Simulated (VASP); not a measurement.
# The easy axis of free-standing square Ni monolayer, spacing 2.778 A

Aim: the energy of free-standing square Ni monolayer, spacing 2.778 A with the moments along several directions.

Calculated with VASP 6.6.1; PBE, spin-polarised from a ferromagnetic start (one magnetic atom a cell); plane waves and PAW (Ni), in the first sound run; inputs show where later runs differ.

### Step 1. The starting structure

The cell holds 1 atom: 1 Ni. Cell: a = 2.778 Å, b = 2.778 Å, c = 14.000 Å, α = 90.0°, β = 90.0°, γ = 90.0°. model lattice. Vacuum lies along c.

### Step 2. Collinear ground state

The anisotropy comes from spin-orbit coupling, which is added later on top of this collinear state; its density is saved here.

INCAR

```
SYSTEM = Ni
PREC = Normal
ENCUT = 350
EDIFF = 1E-07
NELM = 150
ISMEAR = 1
SIGMA = 0.1
LREAL = .FALSE.
ALGO = Normal
GGA = PE
NBANDS = 11
ISPIN = 2
MAGMOM = 1
LMAXMIX = 4
LORBIT = 11
LWAVE = .FALSE.
LCHARG = .TRUE.
KPAR = 4
AMIX = 0.2
BMIX = 1E-04
AMIX_MAG = 0.8
BMIX_MAG = 1E-04
LASPH = .TRUE.
```

POSCAR

```
Ni
1.0
    2.7780000000      0.0000000000      0.0000000000
    0.0000000000      2.7780000000      0.0000000000
    0.0000000000      0.0000000000     14.0000000000
Ni
1
Direct
    0.0000000000      0.0000000000      0.5000000000
```

KPOINTS

```
Automatic mesh
0
Gamma
12 12 1
0 0 0
```

The projector-augmented-wave data sets are Ni (PBE family, release 64).

Run with:

```bash
> mpirun -np 4 vasp_std
```

The log of the run:

```text
[banner, memory and clock lines left out]
running    4 mpi-ranks, on    1 nodes
 distrk:  each k-point on    1 cores,    4 groups
 distr:  one band on    1 cores,    1 groups

 POSCAR found type information on POSCAR Ni
 POSCAR found :  1 types and       1 ions
 LDA part: xc-table for (Slater+PW92), standard interpolation
 POSCAR, INCAR and KPOINTS ok, starting setup
 FFT: planning ... GRIDC
 FFT: planning ... GRID_SOFT
 FFT: planning ... GRID
 WAVECAR not read
 entering main loop
       N       E                     dE             d eps       ncg     rms          rms(c)
DAV:   1     0.350894554514E+02    0.35089E+02   -0.27412E+03  1240   0.475E+02
DAV:   2    -0.252990983334E+01   -0.37619E+02   -0.36173E+02  1360   0.141E+02
DAV:   3    -0.338223552762E+01   -0.85233E+00   -0.84979E+00  1464   0.223E+01
DAV:   4    -0.339046630782E+01   -0.82308E-02   -0.82297E-02  1582   0.261E+00
DAV:   5    -0.339056716448E+01   -0.10086E-03   -0.10085E-03  1424   0.197E-01    0.653E+00
DAV:   6    -0.311072206766E+01    0.27985E+00   -0.43498E+00  1448   0.233E+01    0.323E+00
DAV:   7    -0.307453053839E+01    0.36192E-01   -0.23949E-01  1439   0.553E+00    0.166E+00
DAV:   8    -0.307372704897E+01    0.80349E-03   -0.60155E-02  1304   0.226E+00    0.981E-01
DAV:   9    -0.307859073236E+01   -0.48637E-02   -0.13880E-02  1313   0.952E-01    0.865E-01
DAV:  10    -0.307760853889E+01    0.98219E-03   -0.75442E-03  1286   0.941E-01    0.724E-01
DAV:  11    -0.306663178008E+01    0.10977E-01   -0.16288E-02  1286   0.162E+00    0.486E-01
DAV:  12    -0.307949505999E+01   -0.12863E-01   -0.59157E-03  1286   0.916E-01    0.177E-01
DAV:  13    -0.308020653444E+01   -0.71147E-03   -0.10969E-03  1283   0.343E-01    0.872E-02
DAV:  14    -0.308065391210E+01   -0.44738E-03   -0.26495E-04  1268   0.183E-01    0.402E-02
DAV:  15    -0.308079673691E+01   -0.14282E-03   -0.61130E-05  1265   0.747E-02    0.253E-02
DAV:  16    -0.308081521832E+01   -0.18481E-04   -0.16314E-05  1300   0.367E-02    0.236E-02
DAV:  17    -0.308080427217E+01    0.10946E-04   -0.47615E-05  1282   0.751E-02    0.100E-02
DAV:  18    -0.308082407403E+01   -0.19802E-04   -0.33638E-06  1268   0.178E-02    0.397E-03
DAV:  19    -0.308082935087E+01   -0.52768E-05   -0.64346E-07  1271   0.851E-03    0.942E-04
DAV:  20    -0.308082962096E+01   -0.27009E-06   -0.45056E-08  1234   0.218E-03    0.420E-04
DAV:  21    -0.308082962593E+01   -0.49649E-08   -0.15949E-08  1010   0.124E-03
   1 F= -.30808296E+01 E0= -.30806677E+01  d E =-.485874E-03  mag=     0.9580
```

Elapsed: 14 s, on 4 MPI ranks of AMD EPYC 7R43, shared host; peak memory 0.49 GiB.

Lines that name or quote the potential files are left out of all logs, and their timing lines are given in words.

OUTCAR, selected parts (step 2):

```text
ion  position               nearest neighbor table
   1  0.000  0.000  0.500-

  LATTYP: Found a simple tetragonal cell.
 ALAT       =     2.7780000000
 C/A-ratio  =     5.0395968323

 Subroutine GETGRP returns: Found 16 space group operations
 (whereof 16 operations were pure point group operations)

The static configuration has the point symmetry D_4h.

 Found     28 irreducible k-points:

   k-points           NKPTS =     28   k-points in BZ     NKDIM =     28   number of bands    NBANDS=     11

   dimension x,y,z NGX =    14 NGY =   14 NGZ =   64
   dimension x,y,z NGXF=    28 NGYF=   28 NGZF=  128

   ENCUT  =  350.0 eV  25.72 Ry    5.07 a.u.   4.24  4.24 21.36*2*pi/ulx,y,z

   NELECT =      10.0000    total number of electrons

 k-points in reciprocal lattice and weights: Automatic mesh
   0.00000000  0.00000000  0.00000000       0.007
   0.08333333  0.00000000  0.00000000       0.028
   0.16666667  0.00000000  0.00000000       0.028
   0.25000000  0.00000000  0.00000000       0.028
   0.33333333  0.00000000  0.00000000       0.028
   0.41666667  0.00000000  0.00000000       0.028
   0.50000000  0.00000000  0.00000000       0.014
   0.08333333  0.08333333  0.00000000       0.028
   0.16666667  0.08333333  0.00000000       0.056
[...]
0.50000000  0.41666667  0.00000000       0.028
   0.50000000  0.50000000  0.00000000       0.007

 average (electrostatic) potential at core
       1 -94.1183

 E-fermi :  -3.4084

 spin component 1
 k-point     1 :       0.0000    0.0000    0.0000
  band No.  band energies     occupation
    ...
      2      -5.5502      1.00000
      3      -4.6019      1.00000
      4      -4.5406      1.00000
      5      -4.5406      1.00000
      6      -4.3093      1.00000
      7      -1.7164     -0.00000
      8       1.1717      0.00000
      9       2.3246      0.00000
     10       2.7179      0.00000
     11       5.7892      0.00000

 k-point     2 :       0.0833    0.0000    0.0000
  band No.  band energies     occupation
    ...
      2      -5.5125      1.00000
      3      -4.6115      1.00000
      4      -4.5810      1.00000
      5      -4.5367      1.00000
      6      -4.3384      1.00000
      7      -1.5379     -0.00000
      8       1.3035      0.00000
      9       2.4644      0.00000
     10       2.8479      0.00000
     11       5.9286      0.00000

 k-point     3 :       0.1667    0.0000    0.0000
  band No.  band energies     occupation
    ...
      2      -5.3881      1.00000
      3      -4.7821      1.00000
      4      -4.5260      1.00000
      5      -4.5221      1.00000
      6      -4.4168      1.00000
      7      -1.0382      0.00000
      8       1.6994      0.00000
      9       2.8814      0.00000
     10       3.2384      0.00000
     11       6.3430      0.00000

 k-point     4 :       0.2500    0.0000    0.0000
  band No.  band energies     occupation
    ...
      2      -5.0908      1.00000
      3      -4.9784      1.00000
      4      -4.5213      1.00000
      5      -4.5114      1.00000
      6      -4.4349      1.00000
      7      -0.2770      0.00000
      8       2.3601      0.00000
      9       3.5674      0.00000
     10       3.8841      0.00000
     11       4.9547      0.00000

 k-point     5 :       0.3333    0.0000    0.0000
  band No.  band energies     occupation
    ...
      2      -5.1475      1.00000
      3      -4.6231      1.00000
      4      -4.4968      1.00000
      5      -4.4635      1.00000
      6      -4.2256      1.00000
      7       0.7016      0.00000
      8       2.5713      0.00000
      9       3.3096      0.00000
     10       4.5011      0.00000
     11       4.8283      0.00000

 k-point     6 :       0.4167    0.0000    0.0000
  band No.  band energies     occupation
      1      -5.5383      1.00000
      2      -5.2592      1.00000
      3      -4.6960      1.00000
      4      -4.4861      1.00000
      5      -4.3192      1.00000
      6      -3.0810     -0.00002
      7       0.4865      0.00000
      8       1.8238      0.00000
      9       4.5014      0.00000
     10       5.3260      0.00000
    ...

  Total       -3.2141673     -3.2141673     -0.0430277      0.0000000      0.0000000      0.0000000
  in kB      -47.6635679    -47.6635679     -0.6380664      0.0000000      0.0000000      0.0000000
  external PRESSURE =     -31.9884007 kB  Pullay stress =       0.0000000 kB

  energy-cutoff  :      350.00
  volume of cell :      108.04
      direct lattice vectors                 reciprocal lattice vectors
     2.778000000  0.000000000  0.000000000     0.359971202  0.000000000  0.000000000
     0.000000000  2.778000000  0.000000000     0.000000000  0.359971202  0.000000000
     0.000000000  0.000000000 14.000000000     0.000000000  0.000000000  0.071428571

 POSITION                                       TOTAL-FORCE (eV/Angst)
 -----------------------------------------------------------------------------------
      0.00000      0.00000      7.00000         0.000000      0.000000      0.000000
 -----------------------------------------------------------------------------------
    total drift:                               -0.000000      0.000000      0.000000

  FREE ENERGIE OF THE ION-ELECTRON SYSTEM (eV)
  ---------------------------------------------------
  free  energy   TOTEN  =        -3.0808296259 eV

  energy  without entropy=       -3.0803437517  energy(sigma->0) =       -3.08066767

 total charge
# of ion       s       p       d       tot
------------------------------------------
    1        0.398   0.099   8.267   8.765

 magnetization (x)
# of ion       s       p       d       tot
------------------------------------------
    1       -0.000  -0.007   1.003   0.995

[... 6 further parts left out ...]
```

The cell holds one magnetic atom, so no antiferromagnetic order fits into it.

This step gave:

```yaml
electronic_cycles: 21
electrons: 10
free_energy_toten: -3.081 eV
energy_at_zero_smearing: -3.081 eV
fermi_energy: -3.408 eV
moment_of_the_cell_from_the_last_line_of_the_log: 0.958 μB
labelled_metallic_from_the_levels_on_this_mesh: yes
```

Spin moment in the PAW sphere by atom:

| atom | spin moment in the PAW sphere (μB) |
| --- | --- |
| Ni1 | 0.995 |

Spin density in the ca plane at fractional y = 0.000, with atoms of Ni within 0.2 Å of it.

Ten even steps from '0' (0.0 e/Å³) to '9' (1.6 e/Å³), each cell a mean:
```
0000000000000000001573000000000000000000
0000000000000000000111000000000000000000
0000000000000000000000000000000000000000
0000000000000000000000000000000000000000
0000000000000000000000000000000000000000
0000000000000000000000000000000000000000
0000000000000000000342000000000000000000
0000000000000000001794000000000000000000
```
Columns run along c (14.0 Å), rows up along a (2.8 Å). Atoms in or near the plane, at fractional coordinates: Ni at (0.50, 0.00).

Valence density in the ca plane at fractional y = 0.000, with atoms of Ni within 0.2 Å of it. It is the smooth field of the valence electrons, not physical close to the nuclei.

Ten steps, logarithmic in the rise over the least value, from '0' (0 e/Å³) to '9' (12 e/Å³), each cell a mean:
```
0000000000000000126897410000000000000000
0000000000000000013665210000000000000000
0000000000000000012232100000000000000000
0000000000000000001121100000000000000000
0000000000000000011222100000000000000000
0000000000000000012453210000000000000000
0000000000000000125786310000000000000000
0000000000000000136998520000000000000000
```
Columns run along c (14.0 Å), rows up along a (2.8 Å). Atoms in or near the plane, at fractional coordinates: Ni at (0.50, 0.00).

### Step 3. Spin-orbit coupling, axis 0×0×1

This step: PBE, spin-orbit coupling, spin-polarised from a ferromagnetic start (one magnetic atom a cell); plane waves and PAW (Ni) (VASP 6.6.1).

SAXIS turns the moments; symmetry is off, so that every direction uses the same k-points.

INCAR

```
SYSTEM = Ni
PREC = Normal
ENCUT = 350
EDIFF = 1E-08
NELM = 150
ISMEAR = 1
SIGMA = 0.1
LREAL = .FALSE.
ALGO = Normal
GGA = PE
LNONCOLLINEAR = .TRUE.
MAGMOM = 0 0 0.995
NBANDS = 22
GGA_COMPAT = .FALSE.
LASPH = .TRUE.
LSORBIT = .TRUE.
LORBMOM = .TRUE.
ISYM = -1
LMAXMIX = 4
LORBIT = 11
LWAVE = .FALSE.
LCHARG = .FALSE.
KPAR = 4
AMIX = 0.2
BMIX = 1E-04
AMIX_MAG = 0.8
BMIX_MAG = 1E-04
SAXIS = 0 0 1
ICHARG = 11
ISIF = 0
```

POSCAR is that of step 2.

KPOINTS is that of step 2.

The run starts from files that an earlier step left in the folder.

Run with:

```bash
> mpirun -np 4 vasp_ncl
```

The log of the run:

```text
[banner, memory and clock lines left out]
running    4 mpi-ranks, on    1 nodes
 distrk:  each k-point on    1 cores,    4 groups
 distr:  one band on    1 cores,    1 groups

 POSCAR found type information on POSCAR Ni
 POSCAR found :  1 types and       1 ions
 LDA part: xc-table for (Slater+PW92), standard interpolation
 WARNING: stress and forces are not correct
 POSCAR, INCAR and KPOINTS ok, starting setup
 FFT: planning ... GRIDC
 FFT: planning ... GRID_SOFT
 FFT: planning ... GRID
 WAVECAR not read
 charge density read from file: CHGCAR, Ni
magnetization read from file: component  1
 WARNING: random wavefunctions but no delay for mixing, default for NELMDL
 entering main loop
       N       E                     dE             d eps       ncg     rms          rms(c)
DAV:   1     0.407372548554E+02    0.40737E+02   -0.28650E+03  6360   0.515E+02
DAV:   2    -0.158566551903E+01   -0.42323E+02   -0.39914E+02  7136   0.156E+02
DAV:   3    -0.307914182380E+01   -0.14935E+01   -0.14828E+01  7428   0.353E+01
DAV:   4    -0.309384313141E+01   -0.14701E-01   -0.14698E-01  8208   0.385E+00
DAV:   5    -0.309401360223E+01   -0.17047E-03   -0.17047E-03  7440   0.287E-01
DAV:   6    -0.309402322275E+01   -0.96205E-05   -0.96205E-05  8976   0.543E-02
DAV:   7    -0.309402330311E+01   -0.80361E-07   -0.80126E-07  7722   0.519E-03
DAV:   8    -0.309402330560E+01   -0.24831E-08   -0.26570E-08  6984   0.680E-04
   1 F= -.30940233E+01 E0= -.30937755E+01  d E =-.743529E-03  mag=     0.0000     0.0000     0.9580
```

Wall time 27 s (4 MPI ranks); peak memory 1.3 GiB; 1.7 min of CPU time.

(Part 1 of 2 ends here.)

[Lines on the potential files, build, host, timing and source positions are cut from VASP's logs without a mark.]

[Logs are printed without paths, hosts, clocks, repeated set-up lines and the standing remarks that a program may print on its own settings, such as how far it seeks lower states.]

[Hosts, paths, dates, database ids (printed as entryN), source tags and the programs' standing remarks are cut or masked in the printed files.]

[Runs that stopped without an error message from VASP are left out.]

[In band tables of VASP the shares of atoms and orbitals are scaled to a sum of 1 inside the atoms' spheres.]
